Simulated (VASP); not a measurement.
All values below come from HSE06 screened hybrid, VASP's PBE PAW potentials (set 64) (plane waves; VASP 6.6.1).

VASP ran on this input.

**POSCAR**
```
C32Si31
1
    8.7583314356     0.0000000000     0.0000000000
    0.0000000000     8.7583314356     0.0000000000
    0.0000000000     0.0000000000     8.7583314356
Si C
31 32
Direct
  0.4992708455   0.9999913826   0.0004377344
  0.7502950617   0.2495671027   0.0007055644
  0.7502963804   0.0001108790   0.2501850255
  0.9998638070   0.9997340687   0.0003491500
  0.2497981166   0.2495950581   0.0002553254
  0.4999623613   0.4997699623   0.0006703050
  0.7497841817   0.7497155171   0.0003716787
  0.2497308433   0.9997613762   0.2501537984
  0.4983808127   0.2503793937   0.2510869055
  0.7501061651   0.5006539261   0.2499936373
  0.4999909211   0.0000086254   0.5003950648
  0.7501070213   0.2494126304   0.5012614786
  0.7498024008   0.9997800925   0.7502483884
  0.9999662174   0.4991059839   0.0004820448
  0.2497036684   0.7502542312   0.0005478876
  0.9997833506   0.2496377847   0.2502070296
  0.2503650276   0.4982799875   0.2507608734
  0.5006726722   0.7501141212   0.2498143240
  0.0000217853   0.9999779336   0.4997034736
  0.2504874948   0.2503821419   0.4988447715
  0.7499135066   0.7497175650   0.4965621047
  0.2498461221   0.0000607330   0.7506706697
  0.5007678319   0.2494440039   0.7505371263
  0.7500542829   0.4959693794   0.7504341435
  0.0001556763   0.7502473563   0.2501000880
  0.0002234177   0.4997857637   0.5003786885
  0.2494334377   0.7500166055   0.5010672242
  0.0002401864   0.2494682837   0.7508394370
  0.2494765835   0.5005603617   0.7506023424
  0.4961896206   0.7496178985   0.7502995738
  0.9999560579   0.7497273040   0.7501914597
  0.6256745274   0.1241692962   0.1248435223
  0.8759391766   0.3745279653   0.1244111194
  0.8759346351   0.1238286483   0.3751443108
  0.1249075944   0.1248025587   0.1253981115
  0.3745828555   0.3743911008   0.1252091485
  0.6252837688   0.6251820274   0.1252253183
  0.8748745349   0.8747991704   0.1251675492
  0.3745852409   0.1245864288   0.3750798695
  0.6393664984   0.3614205222   0.3620864085
  0.8754032046   0.6249556948   0.3746151289
  0.6252808762   0.1246205749   0.6257485830
  0.8754572612   0.3739786592   0.6256178215
  0.8749149715   0.1244911571   0.8754698162
  0.1241978846   0.6256777663   0.1246154309
  0.3745815429   0.8759774635   0.1242736249
  0.1247539329   0.3744637400   0.3749739006
  0.3612484424   0.6394625383   0.3615668629
  0.6250736642   0.8751654284   0.3745891012
  0.1243757510   0.1241665605   0.6261681659
  0.3614440417   0.3613740653   0.6398598517
  0.6392383527   0.6388308812   0.6394992892
  0.8752552214   0.8751225049   0.6260577163
  0.3747140585   0.1238228168   0.8763553271
  0.6251680236   0.3740465381   0.8757908691
  0.8753050858   0.6255152000   0.8757321262
  0.1238716818   0.8759261967   0.3750475345
  0.1247906511   0.6251530086   0.6257224540
  0.3742365530   0.8750315533   0.6254698810
  0.1238868857   0.3744727425   0.8764772393
  0.3742012494   0.6249097221   0.8757982984
  0.6255862449   0.8750813094   0.8756912605
  0.1247327284   0.8748457064   0.8753230402
```

**INCAR**
```
SYSTEM = C32Si31
PREC = Normal
ENCUT = 400
EDIFF = 1E-5
NELM = 50
ALGO = Normal
LREAL = Auto
LASPH = .TRUE.
ISMEAR = 0
SIGMA = 0.05
GGA = PE
LWAVE = .FALSE.
LCHARG = .FALSE.
NELMIN = 4
ISYM = 0
ISPIN = 2
NUPDOWN = 2
MAGMOM = 63*0.0317
LORBIT = 10
HFSCREEN = 0.2
AEXX = 0.25
LHFCALC = .TRUE.
PRECFOCK = Fast
ISIF = 0
```

### KPOINTS
```
kpoints
0
gamma
1 1 1
0 0 0
```

POTCAR, in this order: Si C (PBE.64 set). Program: vasp_gam. Read from the step before: WAVECAR.

The supercell is sampled at Γ alone, which is coarse: total energies, pressure and levels can be off, energies of defects by several tenths of an eV.

Question: Predict the energy per atom (σ→0).

Answer: 
- energy per atom (σ→0) = -8.607 eV/atom

### OSZICAR
```
...
DAV:   5    -0.542224437550E+03   -0.39354E-03   -0.14854E-02   800   0.253E-01    0.208E+00
DAV:   6    -0.542224539843E+03   -0.10229E-03   -0.38065E-03   754   0.128E-01    0.120E+00
DAV:   7    -0.542224334669E+03    0.20517E-03   -0.74116E-04   802   0.584E-02    0.694E-01
DAV:   8    -0.542224237256E+03    0.97413E-04   -0.27356E-04   770   0.367E-02    0.401E-01
DAV:   9    -0.542224196590E+03    0.40665E-04   -0.74938E-05   745   0.223E-02    0.231E-01
DAV:  10    -0.542224182349E+03    0.14241E-04   -0.25996E-05   529   0.135E-02    0.133E-01
DAV:  11    -0.542224178754E+03    0.35949E-05   -0.10401E-05   490   0.801E-03
   1 F= -.54222418E+03 E0= -.54222418E+03  d E =-.121963E-11  mag=     2.0000
```

The cell is a supercell with a defect, built from SiC (zinc blende): vac_Si. The cell's shape comes from a PBE relaxation.
